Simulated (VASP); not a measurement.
A convergence study with VASP on CsPbCl3 (cubic perovskite): a few settings are varied, all else stays as given below, so the limit is that of these other settings. The cell's lengths are 1 % over those of the tabulated start and one atom is moved, so it is off equilibrium.

```
CsPbCl3
1.0
    5.66610     0.00000     0.00000
    0.00000     5.66610     0.00000
    0.00000     0.00000     5.66610
Cs Pb Cl
1 1 3
Direct
  0.00000   0.00000   0.00000
  0.50000   0.50000   0.50000
  0.50000   0.00000   0.50000
  0.00000   0.50000   0.50000
  0.51070   0.50000   0.00000
```

Computed with PBE GGA, VASP's PBE PAW potentials (set 64) (plane waves; VASP 6.6.1). The last row used: ADDGRID = .TRUE., 500 eV cut-off, 5×5×5 Γ-centred mesh, Gaussian smearing of 0.050 eV, potentials Cs_sv Pb_d Cl.

Unless said otherwise, spin-orbit coupling is left out, though it shifts the bands of the heavy elements here. Gaps are read on the run's mesh. The odd Γ-centred mesh leaves out the zone corner R, where cubic CsPbCl3 has its band edges, so the gaps below are well above the true PBE gap and show only how it changes with the settings.

| setting | E (eV/atom) | pressure (GPa) | largest force (eV/Å) | gap on the mesh (eV) | plane waves |
|---|---|---|---|---|---|
| ADDGRID = unset, ENCUT = 200, PREC = Low | -3.4835 | -8.68 | 0.017 | 3.005 | 1189 |
| ADDGRID = unset, ENCUT = 200, PREC = Normal | -3.4842 | -8.60 | 0.021 | 3.004 | 1189 |
| ADDGRID = .TRUE., ENCUT = 200, PREC = Normal | -3.4840 | -8.60 | 0.021 | 3.004 | 1189 |
| ADDGRID = .TRUE., ENCUT = 200, PREC = Accurate | -3.4773 | -8.70 | 0.012 | 3.004 | 1189 |
| ADDGRID = unset, ENCUT = 300, PREC = Low | -3.5101 | 0.46 | 0.011 | 3.013 | 2164 |
| ADDGRID = unset, ENCUT = 300, PREC = Normal | -3.5096 | 0.52 | 0.010 | 3.013 | 2164 |
| ADDGRID = .TRUE., ENCUT = 300, PREC = Normal | -3.5097 | 0.52 | 0.010 | 3.013 | 2164 |
| ADDGRID = .TRUE., ENCUT = 300, PREC = Accurate | … | … | 0.011 | 3.013 | 2164 |
| ADDGRID = unset, ENCUT = 400, PREC = Low | -3.5110 | 0.72 | 0.012 | 3.012 | 3322 |
| ADDGRID = unset, ENCUT = 400, PREC = Normal | -3.5107 | 0.78 | 0.011 | 3.012 | 3322 |
| ADDGRID = .TRUE., ENCUT = 400, PREC = Normal | -3.5107 | 0.78 | 0.011 | 3.012 | 3322 |
| ADDGRID = .TRUE., ENCUT = 400, PREC = Accurate | -3.5107 | 0.78 | 0.011 | 3.012 | 3322 |
| ADDGRID = unset, ENCUT = 500, PREC = Low | … | … | 0.010 | 3.013 | 4641 |
| ADDGRID = unset, ENCUT = 500, PREC = Normal | -3.5107 | 0.78 | 0.011 | 3.013 | 4641 |
| ADDGRID = .TRUE., ENCUT = 500, PREC = Normal | -3.5107 | 0.78 | 0.011 | 3.013 | 4641 |
| ADDGRID = .TRUE., ENCUT = 500, PREC = Accurate | -3.5107 | 0.78 | 0.011 | 3.013 | 4641 |

Complete the blanks.

- ADDGRID = unset, ENCUT = 500, PREC = Low, E (eV/atom): -3.5106
- ADDGRID = unset, ENCUT = 500, PREC = Low, pressure (GPa): 0.80
- ADDGRID = .TRUE., ENCUT = 300, PREC = Accurate, E (eV/atom): -3.5095
- ADDGRID = .TRUE., ENCUT = 300, PREC = Accurate, pressure (GPa): 0.51

Left out are rungs that failed or repeat a setting and relaxations that didn't move; long series are thinned to 24 rows.

The compound is CsPbCl3 in the cubic perovskite structure, the ideal cubic form; the compound distorts at low or room temperature. The cell was not relaxed at this level, it is distorted from the ideal structure.
